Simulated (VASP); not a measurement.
Output of a VASP run:

### OSZICAR
```
...
DAV:   3    -0.334098957725E+02   -0.78569E+02   -0.77228E+02  2624   0.130E+02
DAV:   4    -0.371012710193E+02   -0.36914E+01   -0.36691E+01  2799   0.282E+01
DAV:   5    -0.372443557160E+02   -0.14308E+00   -0.14299E+00  3124   0.539E+00    0.100E+01
DAV:   6    -0.366356314948E+02    0.60872E+00   -0.12863E+00  2764   0.553E+00    0.769E+00
DAV:   7    -0.367194015865E+02   -0.83770E-01   -0.73417E-01  2700   0.394E+00    0.210E+00
DAV:   8    -0.367098531978E+02    0.95484E-02   -0.24762E-01  2526   0.393E+00    0.131E+00
DAV:   9    -0.366605161290E+02    0.49337E-01   -0.41961E-02  2587   0.241E+00    0.922E-01
DAV:  10    -0.366544808129E+02    0.60353E-02   -0.52513E-02  2777   0.104E+00    0.612E-01
DAV:  11    -0.366566462885E+02   -0.21655E-02   -0.17955E-02  2612   0.646E-01    0.367E-01
DAV:  12    -0.366560984616E+02    0.54783E-03   -0.50400E-03  2751   0.365E-01    0.252E-01
DAV:  13    -0.366561500583E+02   -0.51597E-04   -0.15238E-03  2916   0.187E-01    0.169E-01
DAV:  14    -0.366561231787E+02    0.26880E-04   -0.54967E-04  2571   0.115E-01    0.903E-02
DAV:  15    -0.366561371733E+02   -0.13995E-04   -0.11019E-04  2540   0.922E-02    0.396E-02
DAV:  16    -0.366561446112E+02   -0.74380E-05   -0.49106E-05  2060   0.270E-02
   1 F= -.40672778E+02 E0= -.40672778E+02  d E =-.406728E+02
       N       E                     dE             d eps       ncg     rms          rms(c)
DAV:   1    -0.366587660136E+02   -0.26288E-02   -0.22973E-01  2255   0.190E+00    0.275E-01
DAV:   2    -0.366578670021E+02    0.89901E-03   -0.11969E-02  2970   0.748E-01    0.179E-01
DAV:   3    -0.366573529065E+02    0.51410E-03   -0.15373E-03  2848   0.330E-01    0.108E-01
DAV:   4    -0.366569378420E+02    0.41506E-03   -0.68632E-04  2776   0.375E-01    0.526E-02
DAV:   5    -0.366568846417E+02    0.53200E-04   -0.54617E-04  2880   0.160E-01    0.331E-02
DAV:   6    -0.366569046998E+02   -0.20058E-04   -0.18815E-04  2531   0.644E-02    0.206E-02
DAV:   7    -0.366568995545E+02    0.51453E-05   -0.99517E-06  1562   0.318E-02
   2 F= -.40674542E+02 E0= -.40674542E+02  d E =-.176449E-02
       N       E                     dE             d eps       ncg     rms          rms(c)
DAV:   1    -0.366586253576E+02   -0.17207E-02   -0.26169E-01  2249   0.203E+00    0.295E-01
DAV:   2    -0.366575540340E+02    0.10713E-02   -0.13451E-02  2998   0.789E-01    0.191E-01
DAV:   3    -0.366569773351E+02    0.57670E-03   -0.18583E-03  2784   0.337E-01    0.117E-01
DAV:   4    -0.366564775605E+02    0.49977E-03   -0.78045E-04  2804   0.393E-01    0.574E-02
DAV:   5    -0.366564184828E+02    0.59078E-04   -0.64762E-04  2796   0.159E-01    0.364E-02
DAV:   6    -0.366564410196E+02   -0.22537E-04   -0.21445E-04  2499   0.678E-02    0.228E-02
DAV:   7    -0.366564348627E+02    0.61569E-05   -0.11038E-05  1551   0.277E-02
   3 F= -.40675147E+02 E0= -.40675147E+02  d E =-.236897E-02
       N       E                     dE             d eps       ncg     rms          rms(c)
DAV:   1    -0.366563012169E+02    0.13980E-03   -0.52484E-02  2335   0.822E-01    0.933E-02
DAV:   2    -0.366563640586E+02   -0.62842E-04   -0.25206E-03  3142   0.324E-01    0.503E-02
DAV:   3    -0.366563221320E+02    0.41927E-04   -0.10619E-04  2577   0.584E-02    0.304E-02
DAV:   4    -0.366563060566E+02    0.16075E-04   -0.30354E-05  2095   0.448E-02    0.159E-02
DAV:   5    -0.366563054016E+02    0.65499E-06   -0.17907E-05  1704   0.422E-02
   4 F= -.40675307E+02 E0= -.40675307E+02  d E =-.160478E-03
```

OUTCAR:
```
------------------------ aborting loop because EDIFF is reached ----------------------------------------
 Edisp (eV)   -4.01900
  FORCE on cell =-STRESS in cart. coord.  units (eV):
  Direction    XX          YY          ZZ          XY          YZ          ZX
  --------------------------------------------------------------------------------------
  Total      -0.28890    -0.28890    -0.15990    -0.00000    -0.00000    -0.00000
  in kB      -0.82902    -0.82902    -0.45885    -0.00000    -0.00000    -0.00000
  external pressure =       -0.71 kB  Pullay stress =        0.00 kB
  volume of cell :      558.33
      direct lattice vectors                 reciprocal lattice vectors
     4.371927537  0.000000000  0.000000000     0.228732062  0.132058527  0.000000000
    -2.185963769  3.786200045  0.000000000    -0.000000000  0.264117054  0.000000000
     0.000000000 -0.000000000 33.729830300     0.000000000  0.000000000  0.029647347
 POSITION                                       TOTAL-FORCE (eV/Angst)
 -----------------------------------------------------------------------------------
     -0.00000      2.52413      9.73967         0.000000     -0.000000     -0.007436
      4.37193     -0.00000     19.92201         0.000000      0.000000     -0.014027
      2.18596      3.78620     13.80782         0.000000     -0.000000      0.014027
      2.18597      1.26207     23.99016        -0.000000      0.000000      0.007436
      4.37193      0.00000      8.00861         0.000000     -0.000000      0.006640
      2.18597      1.26207     11.77745        -0.000000     -0.000000     -0.002064
     -0.00000      2.52413     15.55042        -0.000000     -0.000000     -0.001386
      2.18597      1.26207     18.17941         0.000000      0.000000      0.001386
     -0.00000      2.52413     21.95238        -0.000000      0.000000      0.002064
      2.18596      3.78620     25.72122         0.000000      0.000000     -0.006640
 -----------------------------------------------------------------------------------
    total drift:                                0.000000     -0.000000     -0.000000
  FREE ENERGIE OF THE ION-ELECTRON SYSTEM (eV)
  ---------------------------------------------------
  free  energy   TOTEN  =       -40.6753072814 eV

  energy  without entropy=      -40.6753072814  energy(sigma->0) =      -40.67530728

 reached required accuracy - stopping structural energy minimisation
```
(Selected blocks of OUTCAR.)

POSCAR:
```
Bi2Te3 bilayer
1
    4.3822550282     0.0000000000     0.0000000000
   -2.1911275141     3.7951439113     0.0000000000
    0.0000000000     0.0000000000    33.5710380803
Bi Te
4 6
Direct
  0.3333330000   0.6666670000   0.2887930000
  0.0000000000   0.0000000000   0.5905170000
  0.0000000000   0.0000000000   0.4094830000
  0.6666670000   0.3333330000   0.7112070000
  0.0000000000   0.0000000000   0.2375000000
  0.6666670000   0.3333330000   0.3491380000
  0.3333330000   0.6666670000   0.4607760000
  0.6666670000   0.3333330000   0.5392240000
  0.3333330000   0.6666670000   0.6508620000
  0.0000000000   0.0000000000   0.7625000000
```

Problem. Write an INCAR and KPOINTS that could have produced this output.

Solution. Several could match; the one computed here: the input of the run itself, PBE GGA with D3 dispersion (Becke-Johnson damping), plane waves, VASP's PBE PAW potentials (set 64).

**INCAR**
```
! general
SYSTEM  = Bi2Te3 bilayer
PREC    = Normal
ENCUT   = 400   ! plane-wave cut-off (eV)
LREAL   = .False.   ! projection in real space or not
LASPH   = .True.

! electronic loop
EDIFF   = 1E-5   ! SCF stop (eV)
NELM    = 100   ! most electronic steps
NELMIN  = 4
ALGO    = Normal
LMAXMIX = 4

! smearing
ISMEAR  = 0   ! Gaussian
SIGMA   = 0.05   ! width (eV)

! functional
GGA     = PE
IVDW    = 12   ! D3, Becke-Johnson

! ions
IBRION  = 2   ! conjugate gradients
NSW     = 50   ! most ionic steps
ISIF    = 4   ! ions and shape, fixed volume
EDIFFG  = -0.03   ! ionic stop

! output
LWAVE   = .True.
LCHARG  = .False.
```

File KPOINTS:
```
Automatic mesh
0
Gamma
12 12 1
0 0 0
```

POTCAR, in this order: Bi_d Te (PBE.64 set). Program: vasp_std.

The cell is a sheet with vacuum, built from Bi2Te3 (tetradymite).
